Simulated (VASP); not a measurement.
Data:

```xyz
8
Lattice="4.4843 0.0000 0.0000 0.0000 4.4843 0.0000 0.0000 0.0000 4.4843" Properties=species:S:1:pos:R:3 pbc="T T T"
Mn     1.6302     0.6119     3.8723
Mn     0.6119     3.8723     1.6302
Mn     3.8723     1.6302     0.6119
Mn     2.8540     2.8540     2.8540
Si     2.9337     3.7927     0.6916
Si     3.7927     0.6916     2.9337
Si     0.6916     2.9337     3.7927
Si     1.5506     1.5506     1.5506
```

Calculation: PBE GGA, VASP's PBE PAW potentials (set 64) (plane waves; VASP). Settings: 300 eV cut-off, 5×5×5 Γ-centred mesh, Fermi-Dirac smearing of 0.050 eV, potentials Mn_pv Si.

The run has a spin-polarised start and ends ferromagnetic. Other spin orders were not tried in this run.

**Question.** Give the spin-up energies of bands 27 to 40 at the high-symmetry points, in eV from the Fermi level.

**Answer.** 
```csv
band,Γ,X,M,R,X1
27,-2.48,-2.39,-1.76,-2.72,-2.39
28,-2.48,-2.39,-1.76,-2.72,-2.39
29,-1.93,-1.91,-1.44,-0.89,-1.91
30,-1.93,-1.91,-1.44,-0.89,-1.91
31,-1.93,-1.28,-1.28,-0.89,-1.28
32,-0.32,-1.28,-1.28,-0.89,-1.28
33,-0.32,-0.57,-1.02,-0.67,-0.57
34,-0.32,-0.57,-1.02,-0.67,-0.57
35,-0.25,-0.06,-0.53,-0.67,-0.06
36,-0.25,-0.06,-0.53,-0.67,-0.06
37,0.86,0.37,0.84,0.69,0.37
38,0.86,0.37,0.84,0.69,0.37
39,0.86,1.93,1.41,0.69,1.93
40,3.14,1.93,1.41,0.69,1.93
```

**Question.** Give the spin-down energies of bands 27 to 40 at the high-symmetry points, in eV from the Fermi level.

**Answer.** 
```
band      Γ      X      M      R     X1
----  -----  -----  -----  -----  -----
27    -1.96  -1.90  -1.02  -1.95  -1.90
28    -1.96  -1.90  -1.02  -1.95  -1.90
29    -1.45  -1.24  -0.65   0.05  -1.24
30    -1.45  -1.24  -0.65   0.05  -1.24
31    -1.45  -0.45  -0.55   0.05  -0.45
32     0.67  -0.45  -0.55   0.05  -0.45
33     0.67   0.59  -0.29   0.22   0.59
34     0.67   0.59  -0.29   0.22   0.59
35     1.00   0.91   0.60   0.22   0.91
36     1.00   0.91   0.60   0.22   0.91
37     1.60   1.08   1.50   1.31   1.08
38     1.60   1.08   1.50   1.31   1.08
39     1.60   2.49   2.03   1.31   2.49
40     3.60   2.49   2.03   1.31   2.49
```

It has no gap at this level: it comes out as a metal or semimetal.

The structure comes from a computed database's MnSi entry (P2_13); how it stands against other phases isn't given here. The cell was not relaxed at this level.
